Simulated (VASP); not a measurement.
Computed with PBE GGA, VASP's PBE PAW potentials (set 64) (plane waves; VASP).

A VASP calculation is set up with these files.

### KPOINTS
```
Automatic
0
G
  1 3 2
```

INCAR:
```
SYSTEM = GeSe
PREC = Accurate
ENCUT = 300
EDIFF = 1E-6
NELM = 100
ALGO = Normal
LREAL = .FALSE.
LASPH = .TRUE.
ISMEAR = 0
SIGMA = 0.01
GGA = PE
LMAXMIX = 4
LWAVE = .FALSE.
LCHARG = .FALSE.
ISIF = 2
```

POSCAR:
```
GeSe
22.512060
  0.5000000000   0.0000000000   0.0000000000
  0.0000000000   0.1682293846   0.0000000000
  0.0000000000   0.0000000000   0.2071938330
Ge Se
4 4
direct
  0.1291000000   0.2500000000   0.1190000000
  0.8709000000   0.7500000000   0.8810000000
  0.3709000000   0.7500000000   0.6190000000
  0.6291000000   0.2500000000   0.3810000000
  0.8492800000   0.2500000000   0.5154700000
  0.1507200000   0.7500000000   0.4845300000
  0.6507200000   0.7500000000   0.0154700000
  0.3492800000   0.2500000000   0.9845300000
```

POTCAR, in this order: Ge_d Se (PBE.64 set). Program: vasp_std.

Output

File OUTCAR:
```
 ion  position               nearest neighbor table
   1  0.129  0.250  0.119-   8 2.56   6 2.56   6 2.56
   2  0.871  0.750  0.881-   7 2.56   5 2.56   5 2.56
   3  0.371  0.750  0.619-   6 2.56   8 2.56   8 2.56
   4  0.629  0.250  0.381-   5 2.56   7 2.56   7 2.56
   5  0.849  0.250  0.515-   4 2.56   2 2.56   2 2.56
   6  0.151  0.750  0.485-   3 2.56   1 2.56   1 2.56
   7  0.651  0.750  0.015-   2 2.56   4 2.56   4 2.56
   8  0.349  0.250  0.985-   1 2.56   3 2.56   3 2.56
  LATTYP: Found a simple orthorhombic cell.
 ALAT       =     3.7871900000
 B/A-ratio  =     1.2316149969
 C/A-ratio  =     2.9721323726
 Subroutine PRICEL returns:
 Original cell was already a primitive cell.
 Subroutine GETGRP returns: Found  8 space group operations
The static configuration has the point symmetry S_2 .
 The point group associated with its full space group is D_2h.
The dynamic configuration has the point symmetry S_2 .
 Subroutine INISYM returns: Found  8 space group operations
 Subroutine IBZKPT returns following result:
 Found      4 irreducible k-points:

 Following reciprocal coordinates:
            Coordinates               Weight
  0.000000  0.000000  0.000000      1.000000
  0.000000  0.333333  0.000000      2.000000
  0.000000  0.000000  0.500000      1.000000
  0.000000  0.333333  0.500000      2.000000
   k-points           NKPTS =      4   k-points in BZ     NKDIM =      4   number of bands    NBANDS=     48
   number of dos      NEDOS =    301   number of ions     NIONS =      8
   total plane-waves  NPLWV =  43008
   dimension x,y,z NGX =    64 NGY =   24 NGZ =   28
   dimension x,y,z NGXF=   128 NGYF=   48 NGZF=   56
   ions per type =               4   4
   PREC   = accura    normal or accurate (medium, high low for compatibility)
   ISTART =      0    job   : 0-new  1-cont  2-samecut
   ICHARG =      2    charge: 1-file 2-atom 10-const
   ISPIN  =      1    spin polarized calculation?
   LNONCOLLINEAR =      F non collinear calculations
...
```

**OSZICAR**
```
       N       E                     dE             d eps       ncg     rms          rms(c)
DAV:   1     0.720710949360E+03    0.72071E+03   -0.28172E+04   480   0.250E+03
DAV:   2     0.941945638844E+02   -0.62652E+03   -0.60476E+03   400   0.720E+02
DAV:   3    -0.257912526199E+02   -0.11999E+03   -0.11583E+03   456   0.181E+02
DAV:   4    -0.335599709933E+02   -0.77687E+01   -0.76925E+01   448   0.534E+01
DAV:   5    -0.337925144441E+02   -0.23254E+00   -0.23199E+00   448   0.846E+00    0.692E+00
DAV:   6    -0.333990556132E+02    0.39346E+00   -0.82479E-01   536   0.439E+00    0.435E+00
DAV:   7    -0.333862005880E+02    0.12855E-01   -0.30624E-01   472   0.194E+00    0.122E+00
DAV:   8    -0.333842531942E+02    0.19474E-02   -0.30028E-02   504   0.120E+00    0.212E-01
DAV:   9    -0.333847679597E+02   -0.51477E-03   -0.45485E-03   432   0.471E-01    0.821E-02
DAV:  10    -0.333848809938E+02   -0.11303E-03   -0.48642E-04   488   0.987E-02    0.368E-02
DAV:  11    -0.333849232763E+02   -0.42282E-04   -0.81717E-05   488   0.660E-02    0.119E-02
DAV:  12    -0.333849224041E+02    0.87215E-06   -0.11968E-05   408   0.192E-02    0.436E-03
DAV:  13    -0.333849231401E+02   -0.73595E-06   -0.28320E-06   336   0.892E-03
   1 F= -.33384923E+02 E0= -.33384923E+02  d E =-.664021E-19
```

File OUTCAR:
```
------------------------ aborting loop because EDIFF is reached ----------------------------------------
  FORCE on cell =-STRESS in cart. coord.  units (eV):
  Direction    XX          YY          ZZ          XY          YZ          ZX
  --------------------------------------------------------------------------------------
  Total        0.2589703      5.0581792      0.2607645      0.0000000     -0.0000000      0.0000000
  in kB        2.0867291     40.7577686      2.1011867      0.0000000     -0.0000000      0.0000000
  external PRESSURE =      14.9818948 kB  Pullay stress =       0.0000000 kB
  volume of cell :      198.84
      direct lattice vectors                 reciprocal lattice vectors
    11.256030000  0.000000000  0.000000000     0.088841270  0.000000000  0.000000000
     0.000000000  3.787190000  0.000000000     0.000000000  0.264048014  0.000000000
     0.000000000  0.000000000  4.664360000     0.000000000  0.000000000  0.214391685
  FREE ENERGIE OF THE ION-ELECTRON SYSTEM (eV)
  ---------------------------------------------------
  free  energy   TOTEN  =       -33.3849231401 eV

  energy  without entropy=      -33.3849231401  energy(sigma->0) =      -33.38492314
```
(Selected blocks of OUTCAR.)

### OUTCAR
```
 val. band max:        3.7143142096   @ k =   0.0000   0.0000   0.0000

 cond. band min:       4.5500761056   @ k =   0.0000   0.0000   0.0000


 Fermi energy:         3.7752972106

 k-point     1 :       0.0000    0.0000    0.0000
  band No.  band energies     occupation
      1     -20.8727      2.00000
      2     -20.8718      2.00000
      3     -20.8694      2.00000
      4     -20.8690      2.00000
      5     -20.8680      2.00000
      6     -20.8674      2.00000
      7     -20.8668      2.00000
      8     -20.8668      2.00000
      9     -20.8435      2.00000
     10     -20.8432      2.00000
     11     -20.8373      2.00000
     12     -20.8372      2.00000
     13     -20.8255      2.00000
     14     -20.8223      2.00000
     15     -20.8196      2.00000
     16     -20.8171      2.00000
     17     -20.8154      2.00000
     18     -20.8150      2.00000
     19     -20.8122      2.00000
     20     -20.8118      2.00000
     21     -10.6667      2.00000
     22     -10.4267      2.00000
     23      -9.3252      2.00000
     24      -8.9538      2.00000
     25      -4.4655      2.00000
     26      -4.0542      2.00000
     27      -2.1898      2.00000
     28      -1.8513      2.00000
     29      -1.4089      2.00000
     30      -0.1563      2.00000
     31      -0.0640      2.00000
     32       0.2756      2.00000
     33       0.6690      2.00000
     34       0.9508      2.00000
     35       1.7811      2.00000
     36       1.9189      2.00000
     37       2.3355      2.00000
     38       2.6961      2.00000
     39       2.8522      2.00000
     40       3.7143      2.00000
     41       4.5501      0.00000
     42       5.9971      0.00000
     43       6.1869      0.00000
     44       6.2735      0.00000
     45       6.5656      0.00000
     46       6.5668      0.00000
     47       7.1951      0.00000
     48       7.6482      0.00000

 k-point     2 :       0.0000    0.3333    0.0000
  band No.  band energies     occupation
...
```

At this cut-off the stress carries a Pulay error, which pulls relaxed volumes low.

The structure comes from a computed database's GeSe entry; how it stands against other phases isn't given here. The cell was not relaxed at this level. The k-mesh is coarse (spacing up to 0.67 per Å, 2π included), so the numbers may not be converged in it. The run is one of a series of settings (KPOINTS 1×3×2 Γ-centred mesh against the base run), some of them coarse on purpose.
